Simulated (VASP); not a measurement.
# TiAl₃₁N₃₁: zero-field splitting by spin-spin coupling

TiAl₃₁N₃₁, defect, 63 atoms in the cell. PBE, spin-spin zero-field splitting; PAW potentials Al, N, Ti_sv (PBE set).

Spin moment (muB): 2.

## Input

INCAR.step1:
```
SYSTEM = TiAl31N31
PREC     = Normal         ! precision mode
ENCUT    = 400            ! plane-wave cutoff, eV
EDIFF    = 1E-6           ! SCF threshold, eV
NELM     = 200            ! most SCF steps
ALGO     = Normal         ! electronic algorithm
ISMEAR   = 0              ! smearing method
SIGMA    = 0.01           ! smearing width, eV
LREAL    = Auto         
LASPH    = .True.         ! aspherical terms in the spheres
LMAXMIX  = 4              ! l up to which the mixer works
LORBIT   = 11             ! projections on sites
LWAVE    = .True.         ! write WAVECAR
LCHARG   = .False.        ! write CHGCAR
GGA      = PE             ! functional
ISYM     = 0            
ISPIN    = 2              ! spin polarisation
MAGMOM   = 0.0317 0.0317 0.0317 0.0317 0.0317 0.0317 0.0317 0.0317 0.0317 0.0317 0.0317 0.0317 0.0317 0.0317 0.0317 0.0317 0.0317 0.0317 0.0317 0.0317 0.0317 0.0317 0.0317 0.0317 0.0317 0.0317 0.0317 0.0317 0.0317 0.0317 0.0317 0.0317 0.0317 0.0317 0.0317 0.0317 0.0317 0.0317 0.0317 0.0317 0.0317 0.0317 0.0317 0.0317 0.0317 0.0317 0.0317 0.0317 0.0317 0.0317 0.0317 0.0317 0.0317 0.0317 0.0317 0.0317 0.0317 0.0317 0.0317 0.0317 0.0317 0.0317 0.0317 ! initial moments
NBANDS   = 154            ! bands
IBRION   = 2              ! ionic algorithm
NSW      = 80             ! ionic steps
EDIFFG   = -0.01          ! ionic threshold
NUPDOWN  = 2              ! fixed moment
```

INCAR.step2, as INCAR.step1 but for:
```
- LREAL = Auto
- LWAVE = .True.
- ISYM = 0
- IBRION = 2
- NSW = 80
- EDIFFG = -0.01
+ ISYM = 3
+ LDMATRIX = .True.
+ LREAL = .False.
+ LWAVE = .False.
+ PRECFOCK = Fast
```

KPOINTS:
```
k-points
0
Gamma
  1 1 1
```

POSCAR.step1:
```
TiAl31N31
1.0
    8.8000000000      0.0000000000      0.0000000000
    0.0000000000      8.8000000000      0.0000000000
    0.0000000000      0.0000000000      8.8000000000
Al N Ti
31 31 1
Direct
   -0.0002335700      0.2518913800      0.2516368900
    0.2506609900      0.0002512400      0.2488474700
    0.2505798700      0.2500122700      0.0001967400
   -0.0006416600     -0.0000672500      0.4997373800
    0.0003041700      0.2515658200      0.7503563600
    0.2480657600     -0.0011542600      0.7481498200
    0.2490462700      0.2505799100      0.5004005800
   -0.0007335400      0.5002480000     -0.0009127100
   -0.0016653400      0.7483508900      0.2489713100
    0.2515563800      0.4984246300      0.2513549800
    0.2514506200      0.7497381000     -0.0001113100
   -0.0007511600      0.4999158100      0.5006900500
   -0.0000464500      0.7510737100      0.7512883300
    0.2503320100      0.5003133000      0.7498723600
    0.2503346700      0.7486780600      0.5004014900
    0.5001743000     -0.0010364500      0.0023818000
    0.4988389900      0.2489557000      0.2502566500
    0.7477437900     -0.0009569300      0.2482114600
    0.7488442600      0.2497896600      0.0003022200
    0.5011917000      0.0008539000      0.5012830500
    0.5006067500      0.2494079900      0.7512041000
    0.7493851800     -0.0007579000      0.7516734500
    0.7508325300      0.2501872300      0.5007916400
    0.5009351700      0.4983917400     -0.0001686700
    0.4985996600      0.7500763000      0.2491760600
    0.7514794200      0.5005259900      0.2490159300
    0.7499162900      0.7485620800     -0.0000168300
    0.5005581000      0.5002356900      0.4977460900
    0.4995559800      0.7505140800      0.7502837000
    0.7512523300      0.4984765800      0.7505305600
    0.7491967100      0.7501572200      0.5003961800
    0.1257155100      0.1242801900      0.1251452900
    0.1236084000      0.3733329800      0.3755657400
    0.3748731800      0.1230961300      0.3739691800
    0.3749561800      0.3767009300      0.1261212200
    0.1258409400      0.1229062900      0.6248236400
    0.1254759900      0.3753813100      0.8754064500
    0.3746689800      0.1269306000      0.8766108100
    0.3748272400      0.3738207800      0.6272666000
    0.1243059400      0.6262931300      0.1271025300
    0.1238619200      0.8752636500      0.3745387000
    0.3755184800      0.6252975400      0.3771438100
    0.3756040000      0.8749236100      0.1262126100
    0.1246245500      0.6245184700      0.6274767100
    0.3740007000      0.6243779600      0.8749833900
    0.3737325900      0.8725370200      0.6261327800
    0.6240417400      0.1243184200      0.1245102100
    0.6238180200      0.3737128400      0.3751159300
    0.8776577600      0.1257699700      0.3757818700
    0.8732225200      0.3749057200      0.1235885000
    0.6258105600      0.1246739800      0.6249764900
    0.6248325000      0.3742699700      0.8732042400
    0.8755916900      0.1233614700      0.8735913500
    0.8745947900      0.3741306300      0.6252303800
    0.6260812200      0.6252157700      0.1251569500
    0.6249594600      0.8759080000      0.3728354300
    0.8753501600      0.6238729300      0.3735319200
    0.8749384500      0.8744928400      0.1255957600
    0.6261838100      0.6222901600      0.6248507500
    0.6271583500      0.8759188400      0.8765765800
    0.8750486300      0.6233019500      0.8736546100
    0.8757417400      0.8760226100      0.6241017200
   -0.0003718800      0.0002302200     -0.0020558000
```

Commands (each step's output is kept before the next begins):
```
cat potpaw_PBE.64/Al/POTCAR potpaw_PBE.64/N/POTCAR potpaw_PBE.64/Ti_sv/POTCAR > POTCAR
cp INCAR.step1 INCAR
cp POSCAR.step1 POSCAR
mpirun -np 4 vasp_gam > vasp.out
cp CONTCAR POSCAR
rm WAVECAR CHG
cp INCAR.step2 INCAR
mpirun -np 4 vasp_gam > vasp.out
```

## Result

- D (MHz): 9745
- D (cm^-1): 0.325
- E (MHz): 179

Limits: The spin-orbit part of D isn't included; other total spins weren't compared; the defect repeats every 8.8 Å, so neighbours still act on it.

VASP 6.6.1 took 682 s on 4 cores (Intel Xeon Platinum 8375C @ 2.90GHz (Ice Lake)), a shared host.
